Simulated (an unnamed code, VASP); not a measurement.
# Cross-check of BN between VASP and the unnamed code

One calculation is typed for both programs; each brings its own data sets. How far apart do they land? Of the first pair: The structure shown is the end of the unnamed-code relaxation below.

Main program and level: unnamed code; plane waves, with VASP 6.6.1 beside it; PBE with D3(BJ).

**1. Set-up**

The cell holds 12 atoms: 6 B and 6 N. Its edges and angles: a = 2.506 Å, b = 2.506 Å, c = 57.100 Å, α = 90.0°, β = 90.0°, γ = 120.0°. Vacuum lies along c.

Coordinates:

```xyz
12
Lattice="2.5062 0.0000 0.0000 -1.2531 2.1705 0.0000 0.0000 0.0000 57.1000" Properties=species:S:1:pos:R:3
B     0.0000    1.4470    8.0248
B     1.2531    0.7235   11.3572
B     0.0000    1.4470   14.6700
B     1.2531    0.7235   17.9800
B     0.0000    1.4470   21.2928
B     1.2531    0.7235   24.6252
N     1.2531    0.7235    8.0231
N     0.0000    1.4470   11.3571
N     1.2531    0.7235   14.6699
N     0.0000    1.4470   17.9801
N     1.2531    0.7235   21.2929
N     0.0000    1.4470   24.6269
```

**2. The unnamed code: relaxation, PBE with D3(BJ)**

The unnamed code runs on its PAW soft_1 files.

This run makes the geometry at which the two programs are then compared.

input.yaml

```yaml
crystal:
  lattice:
    - [2.5062483547, 0.0, 0.0]
    - [-1.2531241774, 2.1704747434, 0.0]
    - [0.0, 0.0, 57.0999962]
  atoms:
    - { symbol: B, position: [0.3333333333, 0.6666666667, 0.1405404218] }
    - { symbol: "N", position: [0.6666666667, 0.3333333333, 0.1405115054] }
    - { symbol: B, position: [0.6666666667, 0.3333333333, 0.19889809] }
    - { symbol: "N", position: [0.3333333333, 0.6666666667, 0.1988966677] }
    - { symbol: B, position: [0.3333333333, 0.6666666667, 0.2569133254] }
    - { symbol: "N", position: [0.6666666667, 0.3333333333, 0.2569133767] }
    - { symbol: B, position: [0.6666666667, 0.3333333333, 0.3148905655] }
    - { symbol: "N", position: [0.3333333333, 0.6666666667, 0.3148905142] }
    - { symbol: B, position: [0.3333333333, 0.6666666667, 0.3729058009] }
    - { symbol: "N", position: [0.6666666667, 0.3333333333, 0.3729072232] }
    - { symbol: B, position: [0.6666666667, 0.3333333333, 0.4312634691] }
    - { symbol: "N", position: [0.3333333333, 0.6666666667, 0.4312923856] }
  periodic: [true, true, false]
kpoints:
  mp_grid: { grid: [12, 12, 1] }
hamiltonian:
  xc: pbe
  dispersion: d3bj
  pseudopotentials: { kind: paw, paw: { folder: soft_1 } }
scf:
  occupations: { method: fixed }
output:
  forces: true
  stress: true
  eigenvalues: true
relax:
  adjacent_minimum: "off"
  f_tol: 0.001
  max_steps: 60
  cell: { stress_2d_tol: 0.002 }
```

Command:

```
$ dft run input.yaml --threads 8 --pin off --max-ram 20480MiB --backend cpu --events-out ev --progress --plain --runs-dir out
```

Numbers of over 12 decimals in the logs are rounded to 6 here.

What it wrote:

```text
Engine: dft, aarch64-unknown-linux-gnu
Pseudopotentials: kind: paw
Pseudopotential: B, paw, valence charge 3, recommended cutoff 420 eV (normal), soft_1/B.paw
Pseudopotential: N, paw, valence charge 5, recommended cutoff 420 eV (normal), soft_1/N.paw
Functional definition: PBE
  parameter kappa = 0.804
  parameter beta = 0.066725
  exchange = pbe_x(kappa = kappa, mu = beta*pi^2/3)
  correlation = pbe_c(beta = beta)
Crystal: 12 atoms, lattice volume = 310.610 Å³
Basis set: ecut = 420 eV, 6053 PW (Γ), exchange–correlation on 36×36×768 points (8 copies of the dense FFT grid, shifted against one another)
Bands: 36, of which v1, the nominal top of the filled ones, is band 24 counted from 1 (23 counted from 0)
Symmetry: 12 space group operations
Space group: P-3m1 (ITA 164), of the structure as read, at distance tolerance 6.8e-5 Å
k-points: 19 of 144
Non-local potential: B, projectors of the file, l = 0: 2, l = 1: 2, l = 2: 1
Non-local potential: N, projectors of the file, l = 0: 2, l = 1: 2, l = 2: 1
PAW form: soft (Blöchl's): semilocal exchange-correlation on the pseudo side does not see the compensation charge
PAW one-centre angular grid: B, 110 points (default); XC on 64 Gauss nodes
PAW one-centre angular grid: N, 110 points (default); XC on 64 Gauss nodes
Initial density: superposition of atomic densities (neutral atoms: chi_scale 0, normalization atom)
Initial wavefunctions: pseudopotential atomic-orbital guess
Functional: x = pbe(κ = 0.804, μ = 0.219515), c = pbe(β = 0.066725)
SCF iter   1: F=—  HF=-3266.419473 eV  |F-HF|=—  |Δ(HF+E_count)|=         —  Δρ=9.82e-2  dr2=2.99e1  ethr=3.10e-3  ⟨swp⟩=6.5  Hψ=3803  notcnv=0  defer=161
preconditioner: auto → Resta (q_TF=auto, 1.999 Å⁻¹)  ε∞=1.7  [insulator: Δε(μ)=6.173 eV  Ē_g=17.228 eV  n_scr=36 (ndim 8)  ℏωp=14.6 eV  f_vac=0.636  ε∞_Penn≈1.7  vacuum switching on, ρ_ref=2.2e-2 e/Å³]
SCF iter   2: F=—  HF=-3256.885467 eV  |F-HF|=—  |Δ(HF+E_count)|=    9.53e0  Δρ=3.90e-2  dr2=2.75e0  ethr=3.10e-3  ⟨swp⟩=4.7  Hψ=2011  notcnv=0  defer=167
SCF iter   3: F=—  HF=-3256.148858 eV  |F-HF|=—  |Δ(HF+E_count)|=   7.37e-1  Δρ=1.51e-2  dr2=5.06e-1  ethr=3.10e-3  ⟨swp⟩=2.9  Hψ=1386  notcnv=0  defer=168
SCF iter   4: F=—  HF=-3256.036245 eV  |F-HF|=—  |Δ(HF+E_count)|=   1.13e-1  Δρ=1.93e-3  dr2=5.05e-3  ethr=1.05e-3  ⟨swp⟩=4.6  Hψ=1458  notcnv=0  defer=184
SCF iter   5: F=—  HF=-3256.038301 eV  |F-HF|=—  |Δ(HF+E_count)|=   2.06e-3  Δρ=3.35e-4  dr2=3.77e-4  ethr=1.05e-5  ⟨swp⟩=4.8  Hψ=1668  notcnv=0  defer=189
SCF iter   6: F=—  HF=-3256.038304 eV  |F-HF|=—  |Δ(HF+E_count)|=   3.61e-6  Δρ=1.42e-4  dr2=5.22e-5  ethr=7.85e-7  ⟨swp⟩=2.6  Hψ=1109  notcnv=0  defer=188
SCF iter   7: F=—  HF=-3256.038312 eV  |F-HF|=—  |Δ(HF+E_count)|=   7.42e-6  Δρ=2.97e-5  dr2=1.23e-6  ethr=1.09e-7  ⟨swp⟩=3.3  Hψ=1393  notcnv=0  defer=184
SCF iter   8: F=—  HF=-3256.038313 eV  |F-HF|=—  |Δ(HF+E_count)|=   1.21e-6  Δρ=5.03e-6  dr2=1.16e-7  ethr=2.08e-10  ⟨swp⟩=33.2  Hψ=8657  notcnv=0
iter 9 did not close the SCF: its close was put off until two iterations running show no level that it waits for move by more than its bar (scf_convergence_deferred on its scf_iter line)
SCF iter   9: F=-3256.038313 eV  HF=-3256.038313 eV  |F-HF|=1.45e-9  |Δ(HF+E_count)|=  9.47e-10  Δρ=2.00e-6  dr2=8.70e-9  ethr=2.08e-10  ⟨swp⟩=6.9  Hψ=2650  notcnv=0
SCF iter  10: F=-3256.038313 eV  HF=-3256.038313 eV  |F-HF|=1.81e-10  |Δ(HF+E_count)|=   4.44e-9  Δρ=4.01e-7  dr2=3.24e-10  ethr=1.81e-11  ⟨swp⟩=3.2  Hψ=2440  notcnv=0
SCF 1 converged in 10 iterations: F = -3256.038313 eV  dr2 = 3.24e-10
  greatest PAW one-centre occupation: 0.800 electrons in one spin orbital (limit 2), on the N atom at site 7 (counted from 0), in its partial waves of l = 0
relax step   1: F+E_penalty+E_count = -3256.03831306 eV  Δ(F+E_penalty+E_count) = +0.000e0 eV  max|allowed force component| = 4.334e-4 eV/Å  Δτ_max = 0.0000 Å  P = -0.002 N/m  Ω = 310.610 Å³  fix = [c, alpha, beta]  reactions: c -0.000 N/m  (10 SCF iters, dr2 threshold 1.00e-7 eV, accepted)
[...]
relax step   2: F+E_penalty+E_count = -3256.03831334 eV  Δ(F+E_penalty+E_count) = -2.820e-7 eV  max|allowed force component| = 1.789e-4 eV/Å  Δτ_max = 0.0002 Å  P = -0.001 N/m  Ω = 310.609 Å³  energy of the carried Pulay correction = +2.775e-7 eV  fix = [c, alpha, beta]  reactions: c -0.000 N/m  (9 SCF iters, accepted)
[...]
relax step   3: F+E_penalty+E_count = -3256.03831334 eV  Δ(F+E_penalty+E_count) = +4.820e-11 eV  max|allowed force component| = 1.789e-4 eV/Å  Δτ_max = 0.0000 Å  P = -0.001 N/m  Ω = 310.609 Å³  fix = [c, alpha, beta]  reactions: c -0.000 N/m  stress off target by 6.98e-4 N/m on what of the cell is left free  SCF on the basis re-selected at this cell (its energy is not comparable with the rows above)  (10 SCF iters)
basis re-selected at this cell: Δ(F+E_penalty+E_count) = +4.820e-11 eV, ΔP = -0.000 N/m vs the last step (what re-selecting the basis moved, of the pressure what is left beyond the Pulay correction that the steps carried, after the strain that the cell walked since its last selection, with what the two solves' SCF thresholds leave and, on support functions, any second-order correction that the steps lacked; it is no  [...]
SCF converged after 10 iterations
Free energy (F): -3256.038313 eV
Harris-Foulkes:  -3256.038313 eV  (|F-HF|=1.16e-10)
Internal energy: -3256.038313 eV  (E = F + TS)
E sigma→0 (E₀):  -3256.038313 eV
Fermi energy:    -5.859160 eV
--- Per-component energies (eV) ---
  E_band       = -623.190858
  E_kinetic    = 1087.903376
  E_local      = -297732.124863  (includes V_loc(G=0)·N_el)
  E_nonlocal   = 258.525011
  E_hartree    = 148292.825378
  E_xc         = -551.794581
  E_vxc        = -680.542146  (∫ρ·V_xc dr)
  E_paw        = -1242.111271  (= ΣΔE_a)
  E_vpaw       = -142.608524  (= ΣTr[D̂ρ^β])
  E_aug_tail   = 0.005531  (compensation charges beyond the density's cutoff)
  E_ewald      = 146632.281016
  E_disp       = -1.547910  (pairwise vdW)
  E_smearing   = -0.000000  (= −TS)
  E_closure    = -0.000000  (closes the sum)
  Σ components = -3256.038313   (vs F -3256.038313, Δ=0.00e0)
--- Forces (eV/Å), atoms counted from 1 ---
  atom   1  B     -0.00000000    -0.00000000     0.00011641
  atom   2  N      0.00000000     0.00000000    -0.00008251
  atom   3  B      0.00000000     0.00000000    -0.00017886
  atom   4  N     -0.00000000    -0.00000000     0.00017541
  atom   5  B     -0.00000000    -0.00000000    -0.00012673
  atom   6  N      0.00000000     0.00000000     0.00001502
  atom   7  B      0.00000000     0.00000000     0.00012673
  atom   8  N     -0.00000000    -0.00000000    -0.00001502
  atom   9  B     -0.00000000    -0.00000000     0.00017886
  atom  10  N      0.00000000     0.00000000    -0.00017541
  atom  11  B      0.00000000     0.00000000    -0.00011641
  atom  12  N     -0.00000000    -0.00000000     0.00008251
  max |Σ_I F_I| component: 2.04e-16 eV/Å
--- 2D stress c σ (N/m, compression-positive) ---
       -0.000698      -0.000000      -0.000000
       -0.000000      -0.000698       0.000000
       -0.000000       0.000000      -0.000000
  P = ½ c Tr σ = -0.0007 N/m
--- Band table (eV; the first three rows and the last of 19) ---
  k-point 0: bands = [... 20 lower, -7.1704, -7.1704, -7.1701, -7.1701, -0.9083 (-0.9086°), -0.8515 (-0.8519°), -0.1760 (-0.1811°), 0.3303, ... 8 higher]
  k-point 1: bands = [... 20 lower, -7.4504, -7.4396, -7.4274, -7.4267, -0.6758 (-0.6760°), -0.6243 (-0.6247°), 0.0553 (0.0501°), 0.5544, ... 8 higher]
  k-point 2: bands = [... 20 lower, -8.0792, -8.0662, -8.0540, -8.0528, -0.0212 (-0.0214°), 0.0237 (0.0233°), 0.6726 (0.6693°), 1.1847, ... 8 higher]
  k-point 18: bands = [... 20 lower, -5.9074, -5.9074, -5.8592, -5.8592, -1.2159, -1.2159, -1.1381, -1.1381, ... 8 higher]
  ° read free of the cell's end (the report's vacuum.weakly_bound_levels)
--- Relaxed structure (2 steps of the walk, 2 accepted, 1 SCFs on fresh bases) ---
  F+E_penalty+E_count = -3256.03831334 eV   max|allowed force component| = 1.789e-4 eV/Å   (the final SCF, on the basis selected at the relaxed cell)
  cell:  # Å, volume = 310.6092 Å³
    - [2.506247, 2.8867548405462093e-11, 0]
    - [-1.253123, 2.170473, 0]
    - [0, 0, 57.0999962]
  atoms:
    - { symbol: B, position: [0.333333, 0.666667, 0.140539] }
    - { symbol: N, position: [0.666667, 0.333333, 0.140510] }
    - { symbol: B, position: [0.666667, 0.333333, 0.198900] }
    - { symbol: N, position: [0.333333, 0.666667, 0.198898] }
    - { symbol: B, position: [0.333333, 0.666667, 0.256917] }
    - { symbol: N, position: [0.666667, 0.333333, 0.256917] }
    - { symbol: B, position: [0.666667, 0.333333, 0.314887] }
    - { symbol: N, position: [0.333333, 0.666667, 0.314887] }
    - { symbol: B, position: [0.333333, 0.666667, 0.372904] }
    - { symbol: N, position: [0.666667, 0.333333, 0.372906] }
    - { symbol: B, position: [0.666667, 0.333333, 0.431265] }
    - { symbol: N, position: [0.333333, 0.666667, 0.431294] }
```

The job ended after 12 s (8 threads of Arm Neoverse V1, shared host; peak memory 1.1 GiB).

(Continued in part 2 of 3.)

[Lines on the potential files, build, host, timing and source positions are cut from VASP's logs without a mark.]

[Logs are printed without paths, hosts, clocks, repeated set-up lines and the standing remarks that a program may print on its own settings, such as how far it seeks lower states.]

[Hosts, paths, dates, database ids (printed as entryN), source tags and the programs' standing remarks are cut or masked in the printed files.]

[VASP runs that did not converge can be left out without a line of their own.]
